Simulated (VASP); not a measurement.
Runs of VASP 6.6.1 on Ni5C2. The cell holds a slab with vacuum, 7 atoms: a = 2.492 Å, b = 2.492 Å, c = 24.336 Å, α = 90.00°, β = 90.00°, γ = 120.00°. The cell was built by a generator and needn't be a form met in nature.

```tsv
level	gap on the mesh (eV)	moment (μB)	largest force (eV/Å)
optB88-vdW	none	(c)	0.20
rev-vdW-DF2	none	3.31	0.30
optB86b-vdW	none	3.33	0.32
vdW-DF2	none	(a)	0.33
vdW-DF	none	3.30	(b)
```

Alike in all rows: task single point; potentials or basis VASP PAW PBE potentials, release 64 (Ni, C); spin collinear, ferromagnetic start; cell as given; k mesh 12 × 12 × 1; cutoff (eV) 520; smearing fermi-dirac 0.05 eV.

**Question.** Estimate the missing entries.

**Answer.** (a) 3.16; (b) 0.13; (c) 3.26.

Caveats: the PAW data sets were made with another functional, which shifts forces and pressure a little.

A gap of «none» marks a metal or a gap under the smearing width.

Cost: 5 timed runs behind this (inputs of 7 atoms) needed 11 to 16 min of wall time each (median 11 min), on one MPI rank of Intel Xeon 6975P-C (Granite Rapids). The hosts were shared with other jobs, which can slow a run.
